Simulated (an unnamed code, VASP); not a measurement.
# CSO (COS): VASP beside the unnamed code

One calculation is typed for both programs; each brings its own data sets and cutoff. How far apart do they land? The structure shown is the end of the VASP relaxation below.

Main program and level: unnamed code; plane waves, with VASP 6.6.1 beside it; single point at revPBE.

### 1. The starting structure

The cell holds 3 atoms: 1 O, 1 C and 1 S. Cell: a = 11.000 Å, b = 11.500 Å, c = 15.000 Å, α = 90.0°, β = 90.0°, γ = 90.0°. Vacuum lies along a, b and c.

### 2. VASP: relaxation, revPBE

This run makes the geometry at which the two programs are then compared.

Lines of VASP's logs that name or quote its potential files are left out.

File INCAR:

```
SYSTEM = CSO
PREC = Normal
ENCUT = 400
EDIFF = 1E-05
NELM = 120
ISMEAR = 0
SIGMA = 0.01
LREAL = Auto
ALGO = Fast
GGA = RE
NBANDS = 14
LORBIT = 11
LWAVE = .FALSE.
LCHARG = .FALSE.
NCORE = 4
IBRION = 2
NSW = 40
ISIF = 2
EDIFFG = -0.03
POTIM = 0.4
MAXMIX = 40
ISYM = 0
```

File POSCAR:

```
CSO
1.0
   11.0000000000      0.0000000000      0.0000000000
    0.0000000000     11.5000000000      0.0000000000
    0.0000000000      0.0000000000     15.0000000000
O C S
1 1 1
Direct
    0.5000000000      0.5000000000      0.5949633300
    0.5000000000      0.5000000000      0.5124633300
    0.5000000000      0.5000000000      0.4050366700
```

File KPOINTS:

```
Automatic mesh
0
Gamma
1 1 1
0 0 0
```

The projector-augmented-wave data sets are O, C and S (PBE family, release 64).

Launch:

```bash
mpirun -np 4 vasp_gam
```

Numbers of over 12 decimals in the logs are rounded to 6 here.

The log of the run:

```text
[banner, memory and clock lines left out]
running    4 mpi-ranks, on    1 nodes
 distrk:  each k-point on    4 cores,    1 groups
 distr:  one band on    4 cores,    1 groups

 POSCAR found type information on POSCAR O C S
 POSCAR found :  3 types and       3 ions
|                                                                             |
|               ----> ADVICE to this user running VASP <----                  |
|                                                                             |
|     You have a (more or less) 'small supercell' and for smaller cells       |
|     it is recommended to use the reciprocal-space projection scheme!        |
|     The real-space optimization is not efficient for small cells and it     |
|     is also less accurate ...                                               |
|     Therefore, set LREAL=.FALSE. in the INCAR file.                         |
|                                                                             |

|                                                                             |
|               ----> ADVICE to this user running VASP <----                  |
|                                                                             |
|     You enforced a specific xc type in the INCAR file but a different       |
|     [... a line on the potential file left out ...]
|     I HOPE YOU KNOW WHAT YOU ARE DOING!                                     |
|                                                                             |

 LDA part: xc-table for (Slater+PW92), standard interpolation
 POSCAR, INCAR and KPOINTS ok, starting setup
 FFT: planning ... GRIDC
 FFT: planning ... GRID_SOFT
 FFT: planning ... GRID
 WAVECAR not read
 entering main loop
       N       E                     dE             d eps       ncg     rms          rms(c)
DAV:   1     0.107997810841E+03    0.10800E+03   -0.38203E+03    44   0.506E+02
DAV:   2     0.160591533373E+02   -0.91939E+02   -0.82229E+02    48   0.119E+02
DAV:   3    -0.179735900136E+02   -0.34033E+02   -0.33875E+02    48   0.756E+01
DAV:   4    -0.201095653423E+02   -0.21360E+01   -0.20436E+01    40   0.197E+01
DAV:   5    -0.201702537271E+02   -0.60688E-01   -0.59880E-01    28   0.385E+00    0.150E+01
RMM:   6    -0.193176849675E+02    0.85257E+00   -0.24426E+00    28   0.983E+00    0.816E+00
RMM:   7    -0.191882466773E+02    0.12944E+00   -0.55512E-01    28   0.454E+00    0.449E+00
RMM:   8    -0.191301968400E+02    0.58050E-01   -0.25865E-01    28   0.289E+00    0.489E-01
RMM:   9    -0.191294559605E+02    0.74088E-03   -0.35030E-02    28   0.128E+00    0.274E-01
RMM:  10    -0.191300910693E+02   -0.63511E-03   -0.70825E-03    28   0.557E-01    0.118E-01
RMM:  11    -0.191307278555E+02   -0.63679E-03   -0.13361E-03    30   0.213E-01    0.893E-02
RMM:  12    -0.191330318911E+02   -0.23040E-02   -0.10814E-03    28   0.219E-01    0.162E-01
RMM:  13    -0.191330282972E+02    0.35938E-05   -0.13467E-04    28   0.878E-02    0.395E-02
RMM:  14    -0.191336808843E+02   -0.65259E-03   -0.13122E-04    27   0.633E-02    0.399E-02
RMM:  15    -0.191341705693E+02   -0.48968E-03   -0.18959E-04    27   0.626E-02    0.302E-02
RMM:  16    -0.191344648093E+02   -0.29424E-03   -0.64683E-05    26   0.367E-02    0.129E-02
RMM:  17    -0.191344952200E+02   -0.30411E-04   -0.15005E-05    21   0.183E-02    0.830E-03
RMM:  18    -0.191345621880E+02   -0.66968E-04   -0.73105E-06    19   0.130E-02    0.657E-03
RMM:  19    -0.191346241573E+02   -0.61969E-04   -0.55450E-06    20   0.127E-02    0.232E-03
RMM:  20    -0.191346410704E+02   -0.16913E-04   -0.14757E-06    17   0.624E-03    0.177E-03
RMM:  21    -0.191346480017E+02   -0.69313E-05   -0.76120E-07    19   0.542E-03
   1 F= -.19134648E+02 E0= -.19134648E+02  d E =-.191346E+02
[... from here on, the cycles between the ionic steps are left out ...]
   2 F= -.15282081E+02 E0= -.15282081E+02  d E =0.385257E+01
   3 F= -.19229967E+02 E0= -.19229967E+02  d E =-.953195E-01
   4 F= -.19265651E+02 E0= -.19265651E+02  d E =-.131003E+00
   5 F= -.19283875E+02 E0= -.19283875E+02  d E =-.149227E+00
   6 F= -.19173583E+02 E0= -.19173583E+02  d E =0.110292E+00
   7 F= -.19337838E+02 E0= -.19337838E+02  d E =-.539631E-01
   8 F= -.19333532E+02 E0= -.19333532E+02  d E =0.430690E-02
 trial-energy change:    0.004307  1 .order    0.004309   -0.002748    0.011365
 step:   0.1445(harm=  0.1445)  dis= 0.00153  next Energy=   -19.338106 (dE=-0.267E-03)
 bond charge predicted
       N       E                     dE             d eps       ncg     rms          rms(c)
DAV:   1    -0.193381209756E+02   -0.45975E-02   -0.30035E-01    34   0.454E+00    0.232E-01
RMM:   2    -0.193380523440E+02    0.68632E-04   -0.69564E-03    28   0.651E-01    0.420E-02
RMM:   3    -0.193381467103E+02   -0.94366E-04   -0.70878E-04    28   0.219E-01    0.137E-02
RMM:   4    -0.193381715778E+02   -0.24867E-04   -0.20130E-04    29   0.980E-02    0.439E-03
RMM:   5    -0.193381751920E+02   -0.36142E-05   -0.20659E-05    23   0.339E-02
   9 F= -.19338175E+02 E0= -.19338175E+02  d E =-.336699E-03
 curvature:  -0.09 expect dE=-0.323E-05 dE for cont linesearch -0.155E-08
 trial: gam= 0.04814 g(F)=  0.375E-04 g(S)=  0.000E+00 ort = 0.892E-05 (trialstep = 0.623E+00)
 search vector abs. value=  0.486E-04
 reached required accuracy - stopping structural energy minimisation
```

OUTCAR, selected parts (step 2):

```text
ion  position               nearest neighbor table
   1  0.500  0.500  0.595-   2 1.24
   2  0.500  0.500  0.512-   1 1.24   3 1.61
   3  0.500  0.500  0.405-   2 1.61

 Found      1 irreducible k-points:

   k-points           NKPTS =      1   k-points in BZ     NKDIM =      1   number of bands    NBANDS=     14

   dimension x,y,z NGX =    54 NGY =   56 NGZ =   80
   dimension x,y,z NGXF=   108 NGYF=  112 NGZF=  160

   ENCUT  =  400.0 eV  29.40 Ry    5.42 a.u.  17.94 18.75 24.46*2*pi/ulx,y,z

   NELECT =      16.0000    total number of electrons

 k-points in reciprocal lattice and weights: Automatic mesh
   0.00000000  0.00000000  0.00000000       1.000

 average (electrostatic) potential at core
       1 -82.5811       2 -62.6394       3 -97.0108

 E-fermi :  -7.2088

 k-point     1 :       0.0000    0.0000    0.0000
  band No.  band energies     occupation
    ...
      4     -11.4196      2.00000
      5     -11.3125      2.00000
      6     -11.3117      2.00000
      7      -7.2825      2.00000
      8      -7.2822      2.00000
      9      -1.8219      0.00000
     10      -1.8212      0.00000
     11      -0.6566      0.00000
     12       0.2270      0.00000
     13       0.4171      0.00000
    ...

  Total       -0.8091167     -0.7754790     -0.6016307      0.0000009      0.0000019      0.0000039
  in kB       -0.6831876     -0.6547852     -0.5079943      0.0000007      0.0000016      0.0000033
  external PRESSURE =      -0.6153224 kB  Pullay stress =       0.0000000 kB

  energy-cutoff  :      400.00
  volume of cell :     1897.50
      direct lattice vectors                 reciprocal lattice vectors
    11.000000000  0.000000000  0.000000000     0.090909091  0.000000000  0.000000000
     0.000000000 11.500000000  0.000000000     0.000000000  0.086956522  0.000000000
     0.000000000  0.000000000 15.000000000     0.000000000  0.000000000  0.066666667

 POSITION                                       TOTAL-FORCE (eV/Angst)
 -----------------------------------------------------------------------------------
      5.50000      5.75000      8.86913         0.000003      0.000008      0.002895
      5.50000      5.75000      7.69063         0.000005      0.000008      0.020460
      5.50000      5.75000      6.12718        -0.000007     -0.000016     -0.023355
 -----------------------------------------------------------------------------------
    total drift:                               -0.000010     -0.000027      0.012476

  FREE ENERGIE OF THE ION-ELECTRON SYSTEM (eV)
  ---------------------------------------------------
  free  energy   TOTEN  =       -19.3381751920 eV

  energy  without entropy=      -19.3381751920  energy(sigma->0) =      -19.33817519

 reached required accuracy - stopping structural energy minimisation

 total charge
# of ion       s       p       d       tot
------------------------------------------
    1        1.637   3.530   0.000   5.166
    2        0.929   1.679   0.000   2.608
    3        1.359   2.414   0.000   3.774
--------------------------------------------------
tot          3.925   7.623   0.000  11.548
```

CONTCAR:

```
CSO
   1.00000000000000
    11.0000000000000000    0.0000000000000000    0.0000000000000000
     0.0000000000000000   11.5000000000000000    0.0000000000000000
     0.0000000000000000    0.0000000000000000   15.0000000000000000
  O               C               S
     1     1     1
Direct
     0.4999999837600293    0.4999999929063136    0.5912755812301030
     0.4999999864654620    0.4999999892826956    0.5127089131682819
     0.5000000297745089    0.5000000178109907    0.4084788356016180
```

### 3. The unnamed code: single point, revPBE

The unnamed code runs on its default PAW (the set named soft_2) files.

The same cell, functional, mesh and smearing now go to the unnamed code, which takes its cutoff from its data sets.

File input.yaml:

```yaml
crystal:
  lattice:
    - [11.0, 0.0, 0.0]
    - [0.0, 11.5, 0.0]
    - [0.0, 0.0, 15.0]
  atoms:
    - { symbol: O, position: [0.49999998, 0.49999999, 0.59127558] }
    - { symbol: C, position: [0.49999999, 0.49999999, 0.51270891] }
    - { symbol: S, position: [0.50000003, 0.50000002, 0.40847884] }
hamiltonian:
  xc: revpbe
  pseudopotentials: { kind: paw }
kpoints:
  mp_grid: { grid: [1, 1, 1] }
scf:
  occupations: { method: gaussian, width: 0.01 }
  n_extra_bands: 4
output:
  forces: true
  eigenvalues: true
```

Launch:

```bash
dft run input.yaml --threads 4 --pin off --max-ram 9216MiB --backend cpu --events-out ev --progress --plain --runs-dir out
```

The log of the run:

```text
scf.n_extra_bands = 4 over 8 filled bands (N_el = 16.0): the run solves 12 bands
Engine: dft, aarch64-unknown-linux-gnu
Pseudopotentials: kind: paw
Pseudopotential: O, paw, valence charge 6, recommended cutoff 420 eV (normal), O.paw
Pseudopotential: C, paw, valence charge 4, recommended cutoff 420 eV (normal), C.paw
Pseudopotential: S, paw, valence charge 6, recommended cutoff 420 eV (normal), S.paw
Functional definition: revPBE
  parameter kappa = 1.245
  parameter beta = 0.066725
  exchange = pbe_x(kappa = kappa, mu = beta*pi^2/3)
  correlation = pbe_c(beta = beta)
Crystal: 3 atoms, lattice volume = 1897.500 Å³
Basis set: ecut = 420 eV, 37133 PW (Γ), exchange–correlation on 150×160×216 points (8 copies of the dense FFT grid, shifted against one another)
Bands: 12, of which v1, the nominal top of the filled ones, is band 8 counted from 1 (7 counted from 0)
Symmetry: 4 space group operations
Space group: Pmm2 (ITA 25), of the structure as read, at distance tolerance 1.2e-4 Å
k-points: 1
Non-local potential: O, projectors of the file, l = 0: 2, l = 1: 2, l = 2: 1
Non-local potential: C, projectors of the file, l = 0: 2, l = 1: 2, l = 2: 1
Non-local potential: S, projectors of the file, l = 0: 2, l = 1: 2, l = 2: 2
PAW form: soft (Blöchl's): semilocal exchange-correlation on the pseudo side does not see the compensation charge
PAW frozen core: O, regenerated for the run's functional, and the local potential with it (the file was generated under x = pbe(κ = 0.804, μ = 0.219515), c = pbe(β = 0.066725))
PAW frozen core: C, regenerated for the run's functional, and the local potential with it (the file was generated under x = pbe(κ = 0.804, μ = 0.219515), c = pbe(β = 0.066725))
PAW frozen core: S, regenerated for the run's functional, and the local potential with it (the file was generated under x = pbe(κ = 0.804, μ = 0.219515), c = pbe(β = 0.066725))
PAW one-centre angular grid: O, 110 points (default); XC on 64 Gauss nodes
PAW one-centre angular grid: C, 110 points (default); XC on 64 Gauss nodes
PAW one-centre angular grid: S, 110 points (default); XC on 64 Gauss nodes
Initial density: superposition of atomic densities (neutral atoms: chi_scale 0, normalization atom), corrected by the library's trained network
Initial wavefunctions: pseudopotential atomic-orbital guess
Functional: x = revpbe(κ = 1.245, μ = 0.219515), c = pbe(β = 0.066725)
SCF iter   1: F=—  HF=-1724.681480 eV  |F-HF|=—  |Δ(HF+E_count)|=         —  Δρ=1.48e-3  dr2=6.89e-2  ethr=1.77e-3  ⟨swp⟩=11.0  Hψ=96  notcnv=0
preconditioner: auto → Resta (q_TF=auto, 1.231 Å⁻¹)  ε∞=1.1  [insulator: Δε(μ)=5.552 eV  Ē_g=9.290 eV  σ=0.010 eV  W_gap=1.00  n_scr=56 (ndim 8)  ℏωp=3.0 eV  f_vac=0.927  D(μ)=0.00/eV (n_scr^D=0)  ε∞_Penn≈1.1  vacuum switching on, ρ_ref=6.3e-3 e/Å³]
SCF iter   2: F=—  HF=-1724.679033 eV  |F-HF|=—  |Δ(HF+E_count)|=   2.45e-3  Δρ=1.23e-3  dr2=4.93e-2  ethr=4.31e-4  ⟨swp⟩=5.0  Hψ=38  notcnv=0
SCF iter   3: F=—  HF=-1724.668311 eV  |F-HF|=—  |Δ(HF+E_count)|=   1.07e-2  Δρ=2.64e-4  dr2=8.01e-4  ethr=3.08e-4  ⟨swp⟩=2.0  Hψ=22  notcnv=0
SCF iter   4: F=—  HF=-1724.669646 eV  |F-HF|=—  |Δ(HF+E_count)|=   1.33e-3  Δρ=1.47e-4  dr2=5.00e-4  ethr=5.01e-6  ⟨swp⟩=6.0  Hψ=29  notcnv=0
SCF iter   5: F=—  HF=-1724.670136 eV  |F-HF|=—  |Δ(HF+E_count)|=   4.90e-4  Δρ=3.64e-5  dr2=3.18e-5  ethr=3.12e-6  ⟨swp⟩=7.0  Hψ=28  notcnv=0
SCF iter   6: F=—  HF=-1724.670178 eV  |F-HF|=—  |Δ(HF+E_count)|=   4.19e-5  Δρ=1.18e-5  dr2=2.64e-6  ethr=1.99e-7  ⟨swp⟩=3.0  Hψ=24  notcnv=0
SCF iter   7: F=—  HF=-1724.670186 eV  |F-HF|=—  |Δ(HF+E_count)|=   8.51e-6  Δρ=3.84e-6  dr2=2.35e-7  ethr=1.65e-8  ⟨swp⟩=3.0  Hψ=26  notcnv=0
SCF iter   8: F=-1724.670187 eV  HF=-1724.670187 eV  |F-HF|=2.06e-9  |Δ(HF+E_count)|=   9.97e-7  Δρ=4.48e-7  dr2=1.96e-9  ethr=6.25e-10  ⟨swp⟩=16.0  Hψ=81  notcnv=0
SCF 1 converged in 8 iterations: F = -1724.670187 eV  dr2 = 1.96e-9
  greatest PAW one-centre occupation: 0.887 electrons in one spin orbital (limit 2), on the O atom at site 0 (counted from 0), in its partial waves of l = 0
SCF converged after 8 iterations
Free energy (F): -1724.670187 eV
Harris-Foulkes:  -1724.670187 eV  (|F-HF|=2.06e-9)
Internal energy: -1724.670187 eV  (E = F + TS)
E sigma→0 (E₀):  -1724.670187 eV
Fermi energy:    -4.506422 eV
--- Per-component energies (eV) ---
  E_band       = -220.049629
  E_kinetic    = 364.466394
  E_local      = -2414.296756  (includes V_loc(G=0)·N_el)
  E_nonlocal   = 103.798136
  E_hartree    = 1003.728787
  E_xc         = -215.505631
  E_vxc        = -235.283109  (∫ρ·V_xc dr)
  E_paw        = -861.577514  (= ΣΔE_a)
  E_vpaw       = -46.194399  (= ΣTr[D̂ρ^β])
  E_aug_tail   = 0.002409  (compensation charges beyond the density's cutoff)
  E_ewald      = 294.768643
  E_core_change = -0.054656  (= ΣΔE_core)
  E_smearing   = -0.000000  (= −TS)
  E_closure    = 0.000000  (closes the sum)
  Σ components = -1724.670187   (vs F -1724.670187, Δ=0.00e0)
--- Forces (eV/Å), atoms counted from 1 ---
  atom   1  O      0.00000000     0.00000000    -0.64761933
  atom   2  C      0.00000000     0.00000000     0.99164789
  atom   3  S      0.00000000     0.00000000    -0.34403571
  max |Σ_I F_I| component: 7.16e-6 eV/Å
--- Band table (eV) ---
  k-point 0: bands = [... 4 lower, -11.2504, -11.2504, -7.2354, -7.2354, -1.7774, -1.7772, -0.6146, 0.2647]
```

Wall time 2.7 s (4 threads of Arm Neoverse V1, shared host); peak memory 0.95 GiB.

In the SCF lines HF is the Harris–Foulkes energy and dr2 the Hartree energy of the density residual, in eV; the loop may stop once dr2 is under the threshold and the program's other checks hold. Hψ counts applications of the Hamiltonian.

### 4. Differences

Known differences besides the PAW data sets themselves: the cutoff is 420 eV in the unnamed code and 400 eV in VASP (PREC = Normal, projectors in real space); the unnamed code makes its cores anew for this functional, VASP keeps those of its PBE data sets; VASP leaves aspherical gradient terms in its spheres out (LASPH is not set), the unnamed code keeps them. Total energies have different zeros and are not compared.

Compared:

```
              quantity  unnamed  VASP  difference
gap on the k mesh (eV)   5.458  5.460      -0.002
```

At this near-relaxed geometry the largest component of a force difference is 971 meV/Å.

### 5. Further runs

The difference is large enough to ask for its cause, so further runs change the set-up of one program at a time, as the table lists.

```
                                        run  r.m.s. force difference (meV/Å)
                                   as above                              404
         cores kept as stored, as VASP does                              403
   unnamed's larger PAW set (cutoff 900 eV)                              402
norm-conserving potentials (cutoff 1240 eV)                              471
```

Wall times of the further runs, in the table's order: the unnamed code 2.7 s, the unnamed code 11 s and the unnamed code 14 s, on 4 threads of Arm Neoverse V1, shared host.

### 6. Outcome

- r.m.s. force difference (single point, revPBE): 404 meV/Å

In words: The r.m.s. force difference is 404 meV/Å (single point, revPBE), beyond the 12 meV/Å picked in this series as the mark of a large difference. For single point, revPBE: no further run halves the r.m.s. force difference; only the unnamed code's side was varied, and the unnamed code's runs with other potentials lie closer to each other than to VASP, which for this quantity points to VASP's side; this was not tested here. Differences of this kind measure data sets and numerical settings, not the functional's error against experiment.

[Lines on the potential files, build, host, timing and source positions are cut from VASP's logs without a mark.]

[Logs are printed without paths, hosts, clocks, repeated set-up lines and the standing remarks that a program may print on its own settings, such as how far it seeks lower states.]

[Hosts, paths, dates, database ids (printed as entryN), source tags and the programs' standing remarks are cut or masked in the printed files.]
